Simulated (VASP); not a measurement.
Data:

```
SnS2
1.0
    1.84513    -3.19585     0.00000
    1.84513     3.19585     0.00000
    0.00000     0.00000     6.21858
Sn S
1 2
Direct
  0.00000   0.00000   0.00000
  0.33333   0.66667   0.23404
  0.66667   0.33333   0.76596
```

These are r2SCAN meta-GGA, VASP's PBE PAW potentials (set 64) (plane waves; VASP) values and carry that method's errors. Numerical set-up: 480 eV cut-off, 6×6×4 Γ-centred mesh, Gaussian smearing of 0.050 eV, potentials Sn_d S.

Question: Predict the energy per atom (σ→0).

Answer: 
```json
{
 "energy per atom (σ→0)": "-14.076 eV/atom"
}
```

The absolute energy has meaning only against runs of the same code, potentials and settings.

The compound is SnS2 in the 1T layered structure. This cell was strained or had an atom moved on purpose. Symmetry was kept, so distortions that lower it aren't found.
